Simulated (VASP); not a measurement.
Level of theory: LDA (Ceperley-Alder, Perdew-Zunger), VASP's LDA PAW potentials (set 64) (plane waves; VASP 6.6.1).

VASP ran on this input.

**INCAR**
```
# general
SYSTEM =W
PREC   =Accurate
ENCUT  =400
LREAL  =.FALSE.   # projection in real space or not
LASPH  =.TRUE.
ICHARG =11

# electronic loop
EDIFF  =1E-7   # SCF stop (eV)
NELM   =100
ALGO   =Normal   # blocked Davidson
LMAXMIX=6

# smearing
ISMEAR =0   # Gaussian
SIGMA  =0.05

# output
LWAVE  =.FALSE.
LCHARG =.FALSE.
LORBIT =11   # lm-projected
```

File POSCAR:
```
W
1
   -1.5711479148     1.5711479148     1.5711479148
    1.5711479148    -1.5711479148     1.5711479148
    1.5711479148     1.5711479148    -1.5711479148
W
1
Direct
  1.0000000000   1.0000000000   1.0000000000
```

**KPOINTS**
```
k-points along high-symmetry lines
15
Line-mode
Reciprocal
  0.000000   0.000000   0.000000 ! GAMMA
  0.500000  -0.500000   0.500000 ! H

  0.500000  -0.500000   0.500000 ! H
  0.000000   0.000000   0.500000 ! N

  0.000000   0.000000   0.500000 ! N
  0.000000   0.000000   0.000000 ! GAMMA

  0.000000   0.000000   0.000000 ! GAMMA
  0.250000   0.250000   0.250000 ! P

  0.250000   0.250000   0.250000 ! P
  0.500000  -0.500000   0.500000 ! H

  0.250000   0.250000   0.250000 ! P
  0.000000   0.000000   0.500000 ! N
```

POTCAR, in this order: W_sv (LDA.64 set). Program: vasp_std. Read from the step before: CHGCAR.

Output of the run:

OSZICAR:
```
       N       E                     dE             d eps       ncg     rms          rms(c)
DAV:   1     0.649903091384E+02    0.64990E+02   -0.69370E+03  2002   0.122E+03
DAV:   2    -0.133145361188E+02   -0.78305E+02   -0.75098E+02  2094   0.298E+02
DAV:   3    -0.145837982880E+02   -0.12693E+01   -0.12575E+01  2222   0.383E+01
DAV:   4    -0.145899785700E+02   -0.61803E-02   -0.61799E-02  2172   0.294E+00
DAV:   5    -0.145900324119E+02   -0.53842E-04   -0.53840E-04  2208   0.266E-01
DAV:   6    -0.145900333204E+02   -0.90850E-06   -0.90940E-06  2195   0.331E-02
DAV:   7    -0.145900333382E+02   -0.17829E-07   -0.18794E-07  2025   0.442E-03
   1 F= -.14590033E+02 E0= -.14590032E+02  d E =-.330139E-05
```

### OUTCAR
```
 val. band max:       11.8338003845   @ k =   0.0000   0.0000   0.1786

 cond. band min:      12.0659802924   @ k =   0.0536   0.0536   0.4464



 k-point     1 :       0.0000    0.0000    0.0000
  band No.  band energies     occupation
      1     -62.0946      2.00000
      2     -25.8671      2.00000
      3     -25.8671      2.00000
      4     -25.8671      2.00000
      5       1.9737      2.00000
      6      10.3337      2.00000
      7      10.3337      2.00000
      8      10.3337      2.00000
      9      13.8700      0.00000
     10      13.8700      0.00000
     11      26.2600      0.00000

 k-point     2 :       0.0357   -0.0357    0.0357
  band No.  band energies     occupation
      1     -62.0908      2.00000
      2     -25.8936      2.00000
      3     -25.8789      2.00000
      4     -25.8789      2.00000
      5       2.1021      2.00000
      6      10.3206      2.00000
      7      10.3206      2.00000
      8      10.3920      2.00000
      9      13.6694      0.00000
     10      13.9380      0.00000
     11      26.4790      0.00000

 k-point     3 :       0.0714   -0.0714    0.0714
  band No.  band energies     occupation
      1     -62.0797      2.00000
      2     -25.9695      2.00000
      3     -25.9140      2.00000
      4     -25.9140      2.00000
      5       2.4784      2.00000
      6      10.2926      2.00000
      7      10.2926      2.00000
      8      10.5659      2.00000
      9      13.1185      0.00000
     10      14.1332      0.00000
     11      27.1006      0.00000

 k-point     4 :       0.1071   -0.1071    0.1071
  band No.  band energies     occupation
      1     -62.0621      2.00000
      2     -26.0842      2.00000
      3     -25.9710      2.00000
      4     -25.9710      2.00000
      5       3.0762      2.00000
      6      10.2795      2.00000
      7      10.2796      2.00000
      8      10.8526      2.00000
      9      12.3313      0.00000
     10      14.4274      0.00000
...
```

The density is held fixed in this step, so its total energy and stress have no physical meaning. Unless said otherwise, spin-orbit coupling is left out, though it shifts the bands of the heavy elements here.

The crystal is W in the bcc structure. It was relaxed first. It is a metal: the "val. band max" and "cond. band min" lines give only the highest filled and lowest empty levels at the sampled points of the path, and the space between them is no band gap. The occupations also come from these path points, not from a regular mesh.
